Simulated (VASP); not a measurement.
## BaIrPt3: single point with r2SCAN

BaIrPt3:

```
CELL_PARAMETERS angstrom
4.46032 0.00000 0.00000
0.00000 4.46032 0.00000
0.00000 0.00000 4.46032
ATOMIC_POSITIONS crystal
Ir 0.00000 0.00000 0.00000
Ba 0.50000 0.50000 0.50000
Pt 0.50000 0.00000 0.00000
Pt 0.00000 0.50000 0.00000
Pt 0.00000 0.00000 0.50000
```

The cell was built by a generator and needn't be a form met in nature.

```json
{"Program": "VASP 6.6.1", "Task": "single point", "Functional": "r2SCAN", "Potentials or basis": "VASP PAW PBE potentials, release 64 (Ir, Ba_sv, Pt)", "Cutoff": "520 eV", "k mesh": "4 × 4 × 4, shifted", "Occupations": "fermi-dirac, width 0.1 eV", "Spin": "no spin polarisation", "Dipole correction": "no", "Further INCAR settings": "ALGO = Normal; EDIFF = 1e-07; NBANDS = 32"}
```

The pressure is 74.3 GPa and the band gap on the k mesh is none (metal or under the smearing width).

Levels at points of the mesh, in eV from the Fermi level:
```
           k point  band 21  band 22  band 23  band 24  band 25  band 26  band 27  band 28
(0.12, 0.12, 0.12)    -0.60    -0.49    -0.49     0.46     0.46     1.91     2.21     2.21
```

It took 38 s on 1 thread of Intel(R) Xeon(R) 6975P-C (Granite Rapids), on a shared host, peak memory 0.22 GiB.

Caveat: the pressure on the cell as given is tens of GPa; the PAW data sets were made with another functional, which shifts forces and pressure a little. Spin-orbit coupling is left out, which matters for the levels of Ba, Ir, Pt.
